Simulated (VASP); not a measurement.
Level of theory: PBE GGA, VASP's PBE PAW potentials (set 64) (plane waves; VASP).

VASP ran on this input.

### POSCAR
```
Ni3Al(111) slab
1
    5.0443603585     0.0000000000     0.0000000000
   -2.5221801793     4.3685443870     0.0000000000
    0.0000000000     0.0000000000    29.4024433960
Al Ni
7 21
Direct
  0.0000000000   0.0000000000   0.2895811552
  0.3333330000   0.6666670000   0.3596435106
  0.6666670000   0.3333330000   0.4300185633
  0.0000000000   0.0000000000   0.5000000000
  0.3333330000   0.6666670000   0.5699814367
  0.6666670000   0.3333330000   0.6403564894
  0.0000000000   0.0000000000   0.7104188448
  0.5004477059   0.4995522941   0.2906908633
  0.5004477059   0.0008954118   0.2906908633
  0.9991045882   0.4995522941   0.2906908633
  0.8334581114   0.1665418886   0.3596133110
  0.8334581114   0.6669172227   0.3596133110
  0.3330827773   0.1665418886   0.3596133110
  0.1665745613   0.8334254387   0.4297787056
  0.1665745613   0.3331481226   0.4297787056
  0.6668518774   0.8334254387   0.4297787056
  0.5000000000   0.5000000000   0.5000000000
  0.5000000000   0.0000000000   0.5000000000
  0.0000000000   0.5000000000   0.5000000000
  0.8334254387   0.1665745613   0.5702212944
  0.8334254387   0.6668518774   0.5702212944
  0.3331481226   0.1665745613   0.5702212944
  0.1665418886   0.8334581114   0.6403866890
  0.1665418886   0.3330827773   0.6403866890
  0.6669172227   0.8334581114   0.6403866890
  0.4995522941   0.5004477059   0.7093091367
  0.4995522941   0.9991045882   0.7093091367
  0.0008954118   0.5004477059   0.7093091367
```

### INCAR
```
ISMEAR  =  1   ! Methfessel-Paxton
ENCUT  =  400   ! plane-wave cut-off (eV)
EDIFF  =  1E-5   ! SCF stop (eV)
SYSTEM  =  Ni3Al(111) slab
LDIPOL  =  .TRUE.
DIPOL  =  0.5 0.5 0.5
GGA  =  PE   ! PBE
LORBIT  =  10
PREC  =  Normal
MAGMOM  =  7*0.0 21*0.5
IBRION  =  2   ! conjugate gradients
LWAVE  =  .TRUE.
NELM  =  100
LMAXMIX  =  4
NSW  =  120
ISIF  =  2   ! forces and stress, cell fixed
SIGMA  =  0.1
NELMIN  =  4
ISPIN  =  2   ! spin-polarised
EDIFFG  =  -0.03
LREAL  =  Auto   ! projection in real space or not
IDIPOL  =  3
LCHARG  =  .FALSE.
ALGO  =  Normal
LASPH  =  .TRUE.
```

**KPOINTS**
```
Automatic mesh
0
Gamma
6 6 1
0 0 0
```

POTCAR, in this order: Al Ni (PBE.64 set). Program: vasp_std.

Output of the run:

### OUTCAR
```
 ion  position               nearest neighbor table
   1  0.000  0.000  0.290-  13 2.52  12 2.52  11 2.52   9 2.52   9 2.52   8 2.52  10 2.52   8 2.52
                            10 2.52
   2  0.333  0.667  0.360-  10 2.50   9 2.50   8 2.50  12 2.52  12 2.52  13 2.52  11 2.52  11 2.52
                            13 2.52  14 2.52  16 2.52  15 2.52
   3  0.667  0.333  0.430-  19 2.52  18 2.52  17 2.52  15 2.52  15 2.52  14 2.52  16 2.52  14 2.52
                            16 2.52  11 2.53  13 2.53  12 2.53
   4  0.000  0.000  0.500-  18 2.52  18 2.52  17 2.52  17 2.52  19 2.52  19 2.52  22 2.53  16 2.53
                            15 2.53  21 2.53  20 2.53  14 2.53
   5  0.333  0.667  0.570-  19 2.52  18 2.52  17 2.52  21 2.52  21 2.52  20 2.52  22 2.52  20 2.52
                            22 2.52  23 2.53  25 2.53  24 2.53
   6  0.667  0.333  0.640-  28 2.50  27 2.50  26 2.50  24 2.52  24 2.52  25 2.52  23 2.52  23 2.52
                            25 2.52  20 2.52  22 2.52  21 2.52
   7  0.000  0.000  0.710-  25 2.52  24 2.52  23 2.52  27 2.52  27 2.52  26 2.52  28 2.52  26 2.52
                            28 2.52
   8  0.500  0.500  0.291-  12 2.49  13 2.49   2 2.50  10 2.52   9 2.52   1 2.52   1 2.52  10 2.53
                             9 2.53
   9  0.500  0.001  0.291-  11 2.49  13 2.49   2 2.50  10 2.52   8 2.52   1 2.52   1 2.52  10 2.53
                             8 2.53
  10  0.999  0.500  0.291-  11 2.49  12 2.49   2 2.50   8 2.52   9 2.52   1 2.52   1 2.52   8 2.53
                             9 2.53
  11  0.833  0.167  0.360-   9 2.49  10 2.49  13 2.52  12 2.52   1 2.52   2 2.52   2 2.52  13 2.52
                            12 2.52  15 2.52  16 2.52   3 2.53
  12  0.833  0.667  0.360-   8 2.49  10 2.49  13 2.52  11 2.52   1 2.52   2 2.52   2 2.52  13 2.52
                            11 2.52  16 2.52  14 2.52   3 2.53
...
```

### OSZICAR
```
...
DAV:  25    -0.147233815667E+03   -0.43920E-01   -0.10585E-02  4697   0.696E-01    0.492E+00
DAV:  26    -0.147242102658E+03   -0.82870E-02   -0.11351E-01  4398   0.221E+00    0.345E+00
DAV:  27    -0.147243426819E+03   -0.13242E-02   -0.81373E-01  4405   0.534E+00    0.542E+00
DAV:  28    -0.147398082270E+03   -0.15466E+00   -0.13539E-01  4436   0.198E+00    0.502E+00
DAV:  29    -0.147552882697E+03   -0.15480E+00   -0.19150E-01  4300   0.295E+00    0.686E+00
DAV:  30    -0.147781018356E+03   -0.22814E+00   -0.24917E-01  4297   0.297E+00    0.907E+00
DAV:  31    -0.147942739955E+03   -0.16172E+00   -0.70385E-02  4314   0.177E+00    0.924E+00
DAV:  32    -0.147993178418E+03   -0.50438E-01   -0.10424E-02  4690   0.475E-01    0.947E+00
DAV:  33    -0.147974401913E+03    0.18777E-01   -0.14098E-03  4291   0.254E-01    0.942E+00
DAV:  34    -0.147940302031E+03    0.34100E-01   -0.47274E-03  4370   0.436E-01    0.916E+00
DAV:  35    -0.147936359439E+03    0.39426E-02   -0.11005E-02  5005   0.790E-01    0.980E+00
DAV:  36    -0.147975559533E+03   -0.39200E-01   -0.24177E-03  4636   0.397E-01    0.983E+00
DAV:  37    -0.148104491334E+03   -0.12893E+00   -0.19692E-02  4884   0.988E-01    0.102E+01
DAV:  38    -0.148036693250E+03    0.67798E-01   -0.91228E-03  4386   0.718E-01    0.978E+00
DAV:  39    -0.148017518863E+03    0.19174E-01   -0.27730E-02  4483   0.125E+00    0.923E+00
DAV:  40    -0.147967258885E+03    0.50260E-01   -0.10504E-01  4434   0.195E+00    0.748E+00
DAV:  41    -0.147984162125E+03   -0.16903E-01   -0.90970E-03  4255   0.644E-01    0.758E+00
DAV:  42    -0.147997960190E+03   -0.13798E-01   -0.75760E-04  4925   0.228E-01    0.775E+00
DAV:  43    -0.148096223295E+03   -0.98263E-01   -0.15241E-02  4469   0.107E+00    0.830E+00
DAV:  44    -0.148268068976E+03   -0.17185E+00   -0.66803E-02  4490   0.178E+00    0.917E+00
DAV:  45    -0.148330649350E+03   -0.62580E-01   -0.36052E-02  5132   0.106E+00    0.957E+00
DAV:  46    -0.148307132797E+03    0.23517E-01   -0.13393E-02  4207   0.988E-01    0.933E+00
DAV:  47    -0.148265423076E+03    0.41710E-01   -0.38699E-02  4723   0.154E+00    0.857E+00
DAV:  48    -0.148201239052E+03    0.64184E-01   -0.15879E-01  4420   0.269E+00    0.658E+00
DAV:  49    -0.148193504781E+03    0.77343E-02   -0.91296E-02  4468   0.170E+00    0.524E+00
DAV:  50    -0.148179233646E+03    0.14271E-01   -0.38493E-02  4453   0.105E+00    0.436E+00
DAV:  51    -0.148162977341E+03    0.16256E-01   -0.12858E-02  4933   0.787E-01    0.384E+00
DAV:  52    -0.148177353265E+03   -0.14376E-01   -0.68248E-03  4245   0.693E-01    0.403E+00
DAV:  53    -0.148174950812E+03    0.24025E-02   -0.51725E-03  4336   0.583E-01    0.364E+00
DAV:  54    -0.148182166032E+03   -0.72152E-02   -0.16456E-03  4597   0.378E-01    0.373E+00
DAV:  55    -0.148185365720E+03   -0.31997E-02   -0.24023E-03  5538   0.374E-01    0.353E+00
DAV:  56    -0.148186827910E+03   -0.14622E-02   -0.36739E-02  4978   0.173E+00    0.402E+00
DAV:  57    -0.148173276288E+03    0.13552E-01   -0.25087E-02  4465   0.123E+00    0.300E+00
DAV:  58    -0.148162769678E+03    0.10507E-01   -0.20333E-02  4351   0.745E-01    0.225E+00
DAV:  59    -0.148159213350E+03    0.35563E-02   -0.48985E-03  4312   0.343E-01    0.185E+00
DAV:  60    -0.148159401368E+03   -0.18802E-03   -0.70400E-04  5272   0.183E-01    0.169E+00
DAV:  61    -0.148157015245E+03    0.23861E-02   -0.68810E-02  4492   0.187E+00    0.344E-01
DAV:  62    -0.148159138160E+03   -0.21229E-02   -0.91008E-03  4308   0.682E-01    0.194E-01
DAV:  63    -0.148159250699E+03   -0.11254E-03   -0.47580E-04  6008   0.155E-01    0.142E-01
DAV:  64    -0.148159215892E+03    0.34808E-04   -0.15928E-04  4870   0.867E-02    0.146E-01
DAV:  65    -0.148159148309E+03    0.67582E-04   -0.72665E-05  4105   0.765E-02    0.179E-01
DAV:  66    -0.148159238897E+03   -0.90588E-04   -0.40808E-05  3358   0.467E-02    0.168E-01
DAV:  67    -0.148159403752E+03   -0.16485E-03   -0.28198E-05  2848   0.588E-02    0.138E-01
DAV:  68    -0.148159486011E+03   -0.82260E-04   -0.12554E-04  4531   0.929E-02    0.762E-02
DAV:  69    -0.148159510611E+03   -0.24600E-04   -0.35665E-05  3303   0.346E-02    0.559E-02
DAV:  70    -0.148159567456E+03   -0.56845E-04   -0.12653E-05  2527   0.177E-02    0.421E-02
DAV:  71    -0.148159604691E+03   -0.37235E-04   -0.78616E-06  2564   0.198E-02    0.229E-02
DAV:  72    -0.148159677708E+03   -0.73017E-04   -0.10819E-05  2561   0.187E-02    0.698E-03
DAV:  73    -0.148159736412E+03   -0.58705E-04   -0.10339E-05  2563   0.109E-02    0.328E-03
DAV:  74    -0.148159753616E+03   -0.17204E-04   -0.18194E-06  2532   0.818E-03    0.354E-03
DAV:  75    -0.148159761638E+03   -0.80223E-05   -0.34904E-07  2508   0.275E-03
   1 F= -.14815976E+03 E0= -.14816009E+03  d E =-.148160E+03  mag=     4.3453
       N       E                     dE             d eps       ncg     rms          rms(c)
DAV:   1    -0.148162639372E+03   -0.28858E-02   -0.48139E-01  4102   0.180E+00    0.157E-01
DAV:   2    -0.148170829448E+03   -0.81901E-02   -0.22126E-02  5468   0.190E+00    0.126E+00
DAV:   3    -0.148162550581E+03    0.82789E-02   -0.18240E-02  4731   0.183E+00    0.272E-01
DAV:   4    -0.148162799684E+03   -0.24910E-03   -0.19335E-03  5821   0.481E-01    0.769E-02
DAV:   5    -0.148162889096E+03   -0.89412E-04   -0.37533E-04  4493   0.163E-01    0.582E-02
DAV:   6    -0.148162917420E+03   -0.28324E-04   -0.18289E-04  4494   0.192E-01    0.814E-02
DAV:   7    -0.148162894382E+03    0.23038E-04   -0.14553E-04  4430   0.183E-01    0.357E-02
DAV:   8    -0.148162884942E+03    0.94408E-05   -0.30279E-05  2865   0.611E-02
   2 F= -.14816288E+03 E0= -.14816315E+03  d E =-.312330E-02  mag=     4.3489
       N       E                     dE             d eps       ncg     rms          rms(c)
DAV:   1    -0.148165675149E+03   -0.27808E-02   -0.43318E+00  4025   0.541E+00    0.501E-01
DAV:   2    -0.148244867485E+03   -0.79192E-01   -0.22850E-01  5217   0.607E+00    0.375E+00
DAV:   3    -0.148168290136E+03    0.76577E-01   -0.14625E-01  4760   0.589E+00    0.876E-01
DAV:   4    -0.148167810759E+03    0.47938E-03   -0.19431E-02  5712   0.153E+00    0.239E-01
DAV:   5    -0.148168128386E+03   -0.31763E-03   -0.39050E-03  4470   0.498E-01    0.175E-01
DAV:   6    -0.148168210554E+03   -0.82168E-04   -0.12145E-03  4524   0.432E-01    0.199E-01
DAV:   7    -0.148168155203E+03    0.55351E-04   -0.15211E-03  4538   0.589E-01    0.168E-01
DAV:   8    -0.148167915794E+03    0.23941E-03   -0.55147E-04  5407   0.314E-01    0.113E-01
DAV:   9    -0.148167701658E+03    0.21414E-03   -0.20550E-04  4643   0.181E-01    0.353E-02
DAV:  10    -0.148167593355E+03    0.10830E-03   -0.37311E-05  3394   0.433E-02    0.203E-02
DAV:  11    -0.148167496039E+03    0.97317E-04   -0.74848E-06  2523   0.270E-02    0.210E-02
DAV:  12    -0.148167406688E+03    0.89351E-04   -0.14061E-05  2596   0.398E-02    0.115E-02
DAV:  13    -0.148167405953E+03    0.73414E-06   -0.35998E-06  2572   0.699E-03
   3 F= -.14816741E+03 E0= -.14816747E+03  d E =-.764432E-02  mag=     4.3791
       N       E                     dE             d eps       ncg     rms          rms(c)
DAV:   1    -0.148168128585E+03   -0.72190E-03   -0.15413E+00  4011   0.320E+00    0.240E-01
DAV:   2    -0.148187907440E+03   -0.19779E-01   -0.53937E-02  5568   0.286E+00    0.199E+00
DAV:   3    -0.148168387259E+03    0.19520E-01   -0.39994E-02  4766   0.278E+00    0.169E-01
DAV:   4    -0.148169406260E+03   -0.10190E-02   -0.41281E-03  5776   0.614E-01    0.252E-01
DAV:   5    -0.148169205172E+03    0.20109E-03   -0.15664E-03  4491   0.538E-01    0.940E-02
DAV:   6    -0.148169229960E+03   -0.24788E-04   -0.33930E-04  5161   0.192E-01    0.827E-02
DAV:   7    -0.148169275209E+03   -0.45250E-04   -0.45335E-04  4618   0.322E-01    0.113E-01
DAV:   8    -0.148169197007E+03    0.78202E-04   -0.15825E-04  4595   0.192E-01    0.190E-02
DAV:   9    -0.148169174272E+03    0.22735E-04   -0.15895E-05  2641   0.286E-02    0.173E-02
DAV:  10    -0.148169156678E+03    0.17595E-04   -0.86748E-06  2375   0.212E-02    0.117E-02
DAV:  11    -0.148169156990E+03   -0.31198E-06   -0.22130E-06  2449   0.141E-02
   4 F= -.14816916E+03 E0= -.14816909E+03  d E =-.175104E-02  mag=     4.4053
```

### OUTCAR
```
------------------------ aborting loop because EDIFF is reached ----------------------------------------
  FORCE on cell =-STRESS in cart. coord.  units (eV):
  Direction    XX          YY          ZZ          XY          YZ          ZX
  --------------------------------------------------------------------------------------
  Total       -5.9456311     -5.9456316     -1.6852971      0.0000000      0.0000000      0.0000000
  in kB      -14.7021980    -14.7021991     -4.1673578      0.0000000      0.0000000      0.0000000
  external PRESSURE =     -11.1905850 kB  Pullay stress =       0.0000000 kB
  volume of cell :      647.93
      direct lattice vectors                 reciprocal lattice vectors
     5.044360358  0.000000000  0.000000000     0.198241190  0.114454600  0.000000000
    -2.522180179  4.368544387  0.000000000     0.000000000  0.228909200  0.000000000
     0.000000000  0.000000000 29.402443396     0.000000000  0.000000000  0.034010779
 POSITION                                       TOTAL-FORCE (eV/Angst)
 -----------------------------------------------------------------------------------
      2.52218      4.36854      8.49546        -0.000000     -0.000000      0.018066
     -0.00000      2.91236     10.59112        -0.000000     -0.000000      0.024039
      2.52218      1.45618     12.63983         0.000000     -0.000000      0.018185
      2.52218      4.36854     14.70122         0.000000     -0.000000      0.000000
     -0.00000      2.91236     16.76261         0.000000     -0.000000     -0.018185
      2.52218      1.45618     18.81132         0.000000     -0.000000     -0.024039
      2.52218      4.36854     20.90699         0.000000     -0.000000     -0.018066
      1.26294      2.18320      8.56800        -0.015434      0.008911     -0.010047
      2.52218      0.00214      8.56800         0.000000     -0.017822     -0.010047
      3.78142      2.18320      8.56800         0.015434      0.008911     -0.010047
      3.78768      0.72554     10.57859        -0.002615      0.001510      0.012268
      2.52218      2.91746     10.57859         0.000000     -0.003019      0.012268
      1.25667      0.72554     10.57859         0.002615      0.001510      0.012268
     -1.26189      3.64092     12.63374        -0.004382      0.002530      0.029103
      0.00000      1.45525     12.63374         0.000000     -0.005060      0.029103
      1.26190      3.64092     12.63374         0.004382      0.002530      0.029103
      1.26109      2.18427     14.70122        -0.000000     -0.000000      0.000000
     -0.00000      4.36854     14.70122        -0.000000     -0.000000      0.000000
      3.78327      2.18427     14.70122         0.000000     -0.000000      0.000000
      3.78407      0.72763     16.76870         0.004382     -0.002530     -0.029103
      2.52218      2.91329     16.76870        -0.000000      0.005060     -0.029103
      1.26028      0.72763     16.76870        -0.004382     -0.002530     -0.029103
     -1.26550      3.64300     18.82385         0.002615     -0.001510     -0.012268
      0.00000      1.45108     18.82385        -0.000000      0.003019     -0.012268
      1.26551      3.64300     18.82385        -0.002615     -0.001510     -0.012268
      1.25924      2.18534     20.83444         0.015434     -0.008911      0.010047
     -0.00000      4.36640     20.83444        -0.000000      0.017822      0.010047
     -1.25924      2.18534     20.83444        -0.015434     -0.008911      0.010047
 -----------------------------------------------------------------------------------
    total drift:                                0.000000      0.000000      0.000000
  FREE ENERGIE OF THE ION-ELECTRON SYSTEM (eV)
  ---------------------------------------------------
  free  energy   TOTEN  =      -148.1691569895 eV

  energy  without entropy=     -148.1689412458  energy(sigma->0) =     -148.16908507

 total charge

# of ion       s       p       d       tot
------------------------------------------
    1        0.435   0.357   0.000   0.792
    2        0.404   0.395   0.000   0.799
    3        0.408   0.391   0.000   0.799
    4        0.408   0.389   0.000   0.797
    5        0.408   0.391   0.000   0.799
    6        0.404   0.395   0.000   0.799
    7        0.435   0.357   0.000   0.792
    8        0.479   0.395   8.378   9.252
    9        0.479   0.395   8.378   9.252
   10        0.479   0.395   8.378   9.252
   11        0.490   0.510   8.381   9.382
   12        0.490   0.510   8.381   9.382
   13        0.490   0.510   8.381   9.382
   14        0.490   0.513   8.374   9.377
   15        0.490   0.513   8.374   9.377
   16        0.490   0.513   8.374   9.377
   17        0.489   0.509   8.376   9.374
   18        0.489   0.509   8.376   9.374
   19        0.489   0.509   8.376   9.374
   20        0.490   0.513   8.374   9.377
   21        0.490   0.513   8.374   9.377
   22        0.490   0.513   8.374   9.377
   23        0.490   0.510   8.381   9.382
   24        0.490   0.510   8.381   9.382
   25        0.490   0.510   8.381   9.382
   26        0.479   0.395   8.378   9.252
   27        0.479   0.395   8.378   9.252
   28        0.479   0.395   8.378   9.252
--------------------------------------------------
tot         13.122  12.714 175.928 201.765

 magnetization (x)

# of ion       s       p       d       tot
------------------------------------------
    1       -0.002  -0.009   0.000  -0.012
    2       -0.001  -0.008   0.000  -0.009
    3       -0.002  -0.009   0.000  -0.011
    4       -0.001  -0.008   0.000  -0.009
    5       -0.002  -0.009   0.000  -0.011
    6       -0.001  -0.008   0.000  -0.009
    7       -0.002  -0.009   0.000  -0.012
    8       -0.002  -0.005   0.213   0.205
    9       -0.002  -0.005   0.213   0.205
   10       -0.002  -0.005   0.213   0.205
   11       -0.003  -0.011   0.269   0.255
   12       -0.003  -0.011   0.269   0.255
   13       -0.003  -0.011   0.269   0.255
   14       -0.003  -0.012   0.246   0.231
   15       -0.003  -0.012   0.246   0.231
   16       -0.003  -0.012   0.246   0.231
   17       -0.004  -0.012   0.234   0.219
   18       -0.004  -0.012   0.234   0.219
   19       -0.004  -0.012   0.234   0.219
   20       -0.003  -0.012   0.246   0.231
   21       -0.003  -0.012   0.246   0.231
...
```
(Selected blocks of OUTCAR.)

CONTCAR:
```
Ni3Al(111) slab
   1.00000000000000
     5.0443603584999996    0.0000000000000000    0.0000000000000000
    -2.5221801792999998    4.3685443870000000    0.0000000000000000
     0.0000000000000000    0.0000000000000000   29.4024433959999989
  Al              Ni
     7    21
Direct
     1.0000000000000000    1.0000000000000000    0.2889370729953565
     0.3333330000000032    0.6666669999999968    0.3602123110414848
     0.6666669999999968    0.3333330000000032    0.4298904614018362
     1.0000000000000000    1.0000000000000000    0.5000000000000000
     0.3333330000000032    0.6666669999999968    0.5701095385981638
     0.6666669999999968    0.3333330000000032    0.6397876889585152
     1.0000000000000000    1.0000000000000000    0.7110629270046434
     0.5002450662364991    0.4997549337635009    0.2914043056613252
     0.5002450662364991    0.0004901324729983    0.2914043056613252
     0.9995098675270018    0.4997549337635009    0.2914043056613252
     0.8339167780760350    0.1660832219239650    0.3597860953337414
     0.8339167780760350    0.6678345560520730    0.3597860953337414
     0.3321654439479272    0.1660832219239650    0.3597860953337414
     0.1665605394810830    0.8334394605189169    0.4296834928231668
     0.1665605394810830    0.3331200789621614    0.4296834928231668
     0.6668799210378386    0.8334394605189169    0.4296834928231668
     0.5000000000000000    0.5000000000000000    0.5000000000000000
     0.5000000000000000    1.0000000000000000    0.5000000000000000
     1.0000000000000000    0.5000000000000000    0.5000000000000000
     0.8334394605189169    0.1665605394810830    0.5703165071768332
     0.8334394605189169    0.6668799210378386    0.5703165071768332
     0.3331200789621614    0.1665605394810830    0.5703165071768332
     0.1660832219239650    0.8339167780760350    0.6402139046662585
     0.1660832219239650    0.3321654439479272    0.6402139046662585
     0.6678345560520730    0.8339167780760350    0.6402139046662585
     0.4997549337635009    0.5002450662364991    0.7085956943386748
     0.4997549337635009    0.9995098675270018    0.7085956943386748
     0.0004901324729983    0.5002450662364991    0.7085956943386748
```

The cell is a thin slab with vacuum, built from Ni3Al (L1_2): (111) face.
